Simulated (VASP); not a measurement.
OSZICAR of a VASP run on BaZrO3 (cubic perovskite):

OSZICAR:
```
       N       E                     dE             d eps       ncg     rms          rms(c)
DAV:   1     0.328411726018E+03    0.32841E+03   -0.22430E+04   480   0.163E+03
DAV:   2    -0.300854573179E+02   -0.35850E+03   -0.35043E+03   632   0.394E+02
DAV:   3    -0.499736739702E+02   -0.19888E+02   -0.19869E+02   768   0.920E+01
DAV:   4    -0.504913392356E+02   -0.51767E+00   -0.51759E+00   712   0.115E+01
DAV:   5    -0.505010687412E+02   -0.97295E-02   -0.97294E-02   680   0.116E+00    0.307E+01
DAV:   6    -0.437524092702E+02    0.67487E+01   -0.42854E+01   600   0.420E+01    0.143E+01
DAV:   7    -0.436635575515E+02    0.88852E-01   -0.31714E+00   704   0.104E+01    0.814E+00
DAV:   8    -0.436232943374E+02    0.40263E-01   -0.29570E-01   640   0.453E+00    0.640E-01
DAV:   9    -0.436214064003E+02    0.18879E-02   -0.51043E-02   720   0.132E+00    0.469E-01
DAV:  10    -0.436220627794E+02   -0.65638E-03   -0.14158E-02   672   0.106E+00    0.263E-01
DAV:  11    -0.436216822366E+02    0.38054E-03   -0.21175E-03   624   0.420E-01    0.278E-02
DAV:  12    -0.436216998401E+02   -0.17604E-04   -0.10859E-04   696   0.792E-02    0.250E-02
DAV:  13    -0.436216995238E+02    0.31632E-06   -0.82059E-06   696   0.218E-02
   1 F= -.43621700E+02 E0= -.43621700E+02  d E =-.436217E+02
```

Which electronic solver shows in the log?

It is blocked Davidson (ALGO = Normal, or the opening steps of other solvers). The INCAR had ALGO = Normal.

Can the final energy be trusted as converged?

The calculation finished and met its thresholds. It stopped with EDIFF = 1E-6, NELM = 100, NSW = 60 and EDIFFG = -0.02 after 1 ionic step (PBEsol GGA, plane waves, VASP's PBE PAW potentials (set 64)).

The compound is BaZrO3 in the cubic perovskite structure. The run was free to relax the cell (ISIF = 3), but the starting cell, with a = 4.19 Å, already met the force threshold, so it stopped there with the cell unchanged.
